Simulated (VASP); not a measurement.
# RbLuS2 (R-3m) in VASP: single point with r2SCAN

Aim: the single point of RbLuS2 with r2SCAN.

Program: VASP 6.6.1. These are calculated values, not measurements. Logs are shortened: lines on timing, memory, paths and dates and some standing lists are left out, and cuts for length are marked.

**1. The cell of the first run**

The structure is trigonal, space group R-3m (No. 166). The conventional cell has a = 4.005 Å, b = 4.005 Å, c = 22.900 Å, α = 90.00°, β = 90.00°, γ = 120.00°. Within 3.6 Å of S (site symmetry 3m) lie 3 Lu at 2.75 Å and 3 Rb at 3.28 Å. Within 3.6 Å of Lu (site symmetry -3m) lie 6 S at 2.75 Å. Rb (site symmetry -3m) has 6 S at 3.28 Å and 6 Rb at 4.00 Å and 6 Lu at 4.46 Å within 4.5 Å.

**2. Single point, r2SCAN**

Input file POSCAR:

```
RbLuS2
1.0
    4.0045020000      0.0000000000      0.0000000000
   -2.0022510000      3.4680050000      0.0000000000
    0.0000000000     -2.3120000000      7.6332530000
S Lu Rb
2 1 1
Direct
    0.2317900000      0.4635800000      0.6953700000
    0.7682100000      0.5364200000      0.3046300000
    0.5000000000      0.0000000000      0.5000000000
    0.0000000000      0.0000000000      0.0000000000
```

Input file INCAR.step1:

```
SYSTEM = RbLuS2
ALGO = Normal
EDIFF = 1E-4
ENCUT = 520
GGA = PE
ISMEAR = 0
LASPH = .TRUE.
LCHARG = .FALSE.
LREAL = .FALSE.
LWAVE = .TRUE.
NBANDS = 31
NELM = 100
PREC = Accurate
SIGMA = 0.193
```

Input file INCAR.step2:

```
SYSTEM = RbLuS2
ALGO = Normal
EDIFF = 1E-7
ENCUT = 520
ISIF = 2
ISMEAR = 0
ISTART = 1
LASPH = .TRUE.
LCHARG = .FALSE.
LMIXTAU = .TRUE.
LREAL = .FALSE.
LWAVE = .FALSE.
METAGGA = R2SCAN
NBANDS = 31
NELM = 100
PREC = Accurate
SIGMA = 0.193
```

Input file KPOINTS:

```
k-points
0
G
  8 8 8
  0 0 0
```

Potentials or basis: VASP PAW PBE potentials, release 64 (S, Lu, Rb_sv).

Run with:

```
cat potpaw_PBE.64/S/POTCAR potpaw_PBE.64/Lu/POTCAR potpaw_PBE.64/Rb_sv/POTCAR > POTCAR
cp INCAR.step1 INCAR
mpirun -np 1 vasp_std > vasp.out
cp INCAR.step2 INCAR
mpirun -np 1 vasp_std > vasp.out
```

OUTCAR:

```text
SYSTEM = RbLuS2
   EDIFF = 1E-7
   ENCUT = 520
   ISIF = 2
   ISMEAR = 0
   ISTART = 1
   LASPH = .TRUE.
   LREAL = .FALSE.
   METAGGA = R2SCAN
   NELM = 100
   PREC = Accurate

 ion  position               nearest neighbor table
   1  0.232  0.464  0.695-   3 2.75   3 2.75   3 2.75   4 3.28   4 3.28   4 3.28
   2  0.768  0.536  0.305-   3 2.75   3 2.75   3 2.75   4 3.28   4 3.28   4 3.28
   3  0.500  0.000  0.500-   1 2.75   2 2.75   2 2.75   1 2.75   1 2.75   2 2.75   4 4.46   4 4.46
                             4 4.46   4 4.46   4 4.46   4 4.46
   4  0.000  0.000  0.000-   2 3.28   1 3.28   2 3.28   1 3.28   1 3.28   2 3.28   3 4.46   3 4.46
                             3 4.46   3 4.46   3 4.46   3 4.46

  LATTYP: Found a trigonal (rhomboedric) cell.
 ALAT       =     7.9757065745
 COS(alpha) =     0.8739538724

  Lattice vectors:

 A1 = (   0.0000000000,  -2.3120000000,   7.6332530000)
 A2 = (   2.0022510000,   1.1560050000,   7.6332530000)
 A3 = (  -2.0022510000,   1.1560050000,   7.6332530000)

Analysis of symmetry for initial positions (statically):
=====================================================================
 Subroutine PRICEL returns:
 Original cell was already a primitive cell.

 Routine SETGRP: Setting up the symmetry group for a
 trigonal (rhombohedral) supercell.

 Subroutine GETGRP returns: Found 12 space group operations
 (whereof 12 operations were pure point group operations)
 out of a pool of 12 trial point group operations.

The static configuration has the point symmetry D_3d.

Analysis of symmetry for dynamics (positions and initial velocities):
=====================================================================
 Subroutine PRICEL returns:
 Original cell was already a primitive cell.

 Routine SETGRP: Setting up the symmetry group for a
 trigonal (rhombohedral) supercell.

 Subroutine GETGRP returns: Found 12 space group operations
 (whereof 12 operations were pure point group operations)
 out of a pool of 12 trial point group operations.

The dynamic configuration has the point symmetry D_3d.

 Subroutine INISYM returns: Found 12 space group operations
 (whereof 12 operations are pure point group operations),
 and found     1 'primitive' translations

----------------------------------------------------------------------------------------

                                     Primitive cell
[... 94 lines left out ...]
   NELM   =    100;   NELMIN=  2; NELMDL=  0     # of ELM steps
   EDIFF  = 0.1E-06   stopping-criterion for ELM
   LREAL  =      F    real-space projection
   EDIFFG = 0.1E-05   stopping-criterion for IOM
   NSW    =      0    number of steps for IOM
   IBRION =     -1    ionic relax: 0-MD 1-quasi-New 2-CG
   NFREE  =      0    steps in history (QN), initial steepest desc. (CG)
   ISIF   =      2    stress and relaxation
   ISYM   =      2    0-nonsym 1-usesym 2-fastsym
   POTIM  = 0.5000    time-step for ionic-motion
   TEBEG  =    0.0;   TEEND  =   0.0 temperature during run
   PSTRESS=    0.0 pullay stress
   NELECT =      46.0000    total number of electrons
   NUPDOWN=      -1.0000    fix difference up-down
   EMIN   =  10.00;   EMAX   =-10.00  energy-range for DOS
   EFERMI =   0.00;   METHOD = LEGACY
   ISMEAR =     0;   SIGMA  =   0.19  broadening in eV -4-tet -1-fermi 0-gaus
   EFERMI_NEDOS =   21; number of points for ismear=-14 and -15
   IALGO  =     38    algorithm
   IMIX   =      4    mixing-type and parameters
     AMIX     =   0.40;   BMIX     =  1.00
     AMIX_MAG =   1.60;   BMIX_MAG =  1.00
  volume/ion in A,a.u.               =      26.50       178.84
  Fermi-wavevector in a.u.,A,eV,Ry     =   1.239409  2.342144 20.900397  1.536136
  Thomas-Fermi vector in A             =   2.373894
   LORBIT       =      0    0 simple, 1 ext, 2 COOP (PROOUT), +10 PAW based schemes
   METAGGA = R2SCAN    functional components
   LHFCALC =     F    Hartree Fock is set to
   AEXX    =    0.0000 exact exchange contribution
   IVDW    =     0    specifies the selected vdW correction
   LEPSILON=     F    determine dielectric tensor
   LRPA    =     F    only Hartree local field effects (RPA)
 non-spin polarized calculation
 Gauss-broadening in eV      SIGMA  =   0.19
  energy-cutoff  :      520.00
  volume of cell :      106.01
 maximum number of plane-waves:      2876
 NGX is ok and might be reduce to    30
   NGX = 15   NGY = 15   NGZ = 29

 number of electron      46.0000018 magnetization

 Free energy of the ion-electron system (eV)
  ---------------------------------------------------
  ext. energy  EPLUGINS =         0.00000000
  ---------------------------------------------------
  free energy    TOTEN  =       -76.39382645 eV

  energy without entropy =      -76.39382645  energy(sigma->0) =      -76.39382645

 E-fermi :   2.2047     XC(G=0):  -9.7338

 val. band max:        1.4146389193   @ k =   0.0000   0.0000   0.0000
 cond. band min:       4.0980208824   @ k =   0.0000   0.5000   0.0000
 fundamental gap:      2.6833819631
 Fermi energy:         2.2047468414

 k-point     1 :       0.0000    0.0000    0.0000
  band No.  band energies     occupation
      1     -55.2988      2.00000
      2     -25.3436      2.00000
      3     -25.3395      2.00000
      4     -25.2370      2.00000
      5     -25.2367      2.00000
      6     -10.6396      2.00000
[... 805 lines left out ...]
     30       7.9322      0.00000
     31       8.6331      0.00000

 [... further k-points ...]

------------------------ aborting loop because EDIFF is reached ----------------------------------------

  FORCE on cell =-STRESS in cart. coord.  units (eV):
  Direction    XX          YY          ZZ          XY          YZ          ZX
  --------------------------------------------------------------------------------------
  -------------------------------------------------------------------------------------
  Total       -0.8419690     -0.8419712     -0.7813720      0.0000000     -0.0000003      0.0000000
  in kB      -12.7253221    -12.7253554    -11.8094740      0.0000000     -0.0000052      0.0000000
  external PRESSURE =     -12.4200505 kB  Pullay stress =       0.0000000 kB

 VOLUME and BASIS-vectors are now :
 -----------------------------------------------------------------------------
  energy-cutoff  :      520.00
  volume of cell :      106.01
      direct lattice vectors                 reciprocal lattice vectors
     4.004502000  0.000000000  0.000000000     0.249718941  0.144175109  0.043668519
    -2.002251000  3.468005000  0.000000000     0.000000000  0.288350219  0.087337038
     0.000000000 -2.312000000  7.633253000     0.000000000  0.000000000  0.131005746

 POSITION                                       TOTAL-FORCE (eV/Angst)
 -----------------------------------------------------------------------------------
     -0.00000      0.00000      5.30794         0.000000     -0.000000     -0.469063
      2.00225      1.15600      2.32532         0.000000      0.000000      0.469063
      2.00225     -1.15600      3.81663        -0.000000      0.000000      0.000000
      0.00000      0.00000      0.00000         0.000000      0.000000      0.000000
 -----------------------------------------------------------------------------------
    total drift:                                0.000000     -0.000000      0.000000

  FREE ENERGIE OF THE ION-ELECTRON SYSTEM (eV)
  ---------------------------------------------------
  free  energy   TOTEN  =       -76.3938264541 eV

  energy  without entropy=      -76.3938264540  energy(sigma->0) =      -76.39382645
```

OUTCAR.step1:

```text
SYSTEM = RbLuS2
   EDIFF = 1E-4
   ENCUT = 520
   GGA = PE
   ISMEAR = 0
[... 1048 lines left out ...]
     -0.00000      0.00000      5.30794        -0.000000     -0.000000     -0.391597
      2.00225      1.15600      2.32532         0.000000      0.000000      0.391597
      2.00225     -1.15600      3.81663         0.000000      0.000000      0.000000
      0.00000      0.00000      0.00000         0.000000      0.000000      0.000000
 -----------------------------------------------------------------------------------
    total drift:                                0.000000     -0.000000      0.000000

  FREE ENERGIE OF THE ION-ELECTRON SYSTEM (eV)
  ---------------------------------------------------
  free  energy   TOTEN  =       -20.9284745579 eV

  energy  without entropy=      -20.9284745579  energy(sigma->0) =      -20.92847456
```

It took 8.6 min on 1 thread of AMD EPYC 9R45 (Zen 5), shared host; peak memory 0.36 GiB.

What came out:

```yaml
Free_energy: -76.3938 eV
Pressure: -1.2 GPa
Largest_force: 0.469 eV/Å
Band_gap_on_the_k_mesh: 2.68 eV (least direct gap 3.48 eV)
```

Forces in eV/Å, atoms in the order of the input:
```
S    0.000  0.000 -0.469
S    0.000  0.000  0.469
Lu   0.000  0.000  0.000
Rb   0.000  0.000  0.000
```

Caveat: the PAW data sets were made with another functional, which shifts forces and pressure a little; spin-orbit coupling is left out, which moves the levels of the heavy elements. A k mesh can miss the band edges.
